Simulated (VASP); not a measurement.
OSZICAR of a VASP run on Cd (hcp):

OSZICAR:
```
       N       E                     dE             d eps       ncg     rms          rms(c)
DAV:   1     0.141615652514E+03    0.14162E+03   -0.11656E+04 10920   0.123E+03
DAV:   2     0.128938034279E+01   -0.14033E+03   -0.13785E+03 11296   0.341E+02
DAV:   3    -0.158281997203E+01   -0.28722E+01   -0.28657E+01 13536   0.583E+01
DAV:   4    -0.158593804858E+01   -0.31181E-02   -0.31180E-02 12568   0.165E+00
DAV:   5    -0.158594640267E+01   -0.83541E-05   -0.83543E-05 10280   0.824E-02    0.429E+00
DAV:   6    -0.149392834080E+01    0.92018E-01   -0.27426E-01 11344   0.670E+00    0.344E+00
DAV:   7    -0.148944692009E+01    0.44814E-02   -0.30166E-02 12152   0.177E+00    0.163E+00
DAV:   8    -0.148972392265E+01   -0.27700E-03   -0.33638E-03  9384   0.836E-01
   1 F= -.14897239E+01 E0= -.14894596E+01  d E =-.793113E-03
```

**Question.** Which electronic solver shows in the log?

**Answer.** It is blocked Davidson (ALGO = Normal, or the opening steps of other solvers). The INCAR had ALGO = Normal.

**Question.** Can the final energy be trusted as converged?

**Answer.** Only to a loose threshold. Self-consistency was reached to EDIFF = 1E-3 eV, so the energy shouldn't be used for differences of that size or smaller. The run had NELM = 100 (PBE GGA, plane waves, VASP's PBE PAW potentials (set 64)).

The compound is Cd in the hcp structure. The cell was not relaxed at this level. It is slightly strained from the ideal hexagonal shape (gamma = 119.15°), and atoms are displaced from their ideal sites. The run is one of a series of settings (EDIFF = 1E-3 against the base run), some of them coarse on purpose.
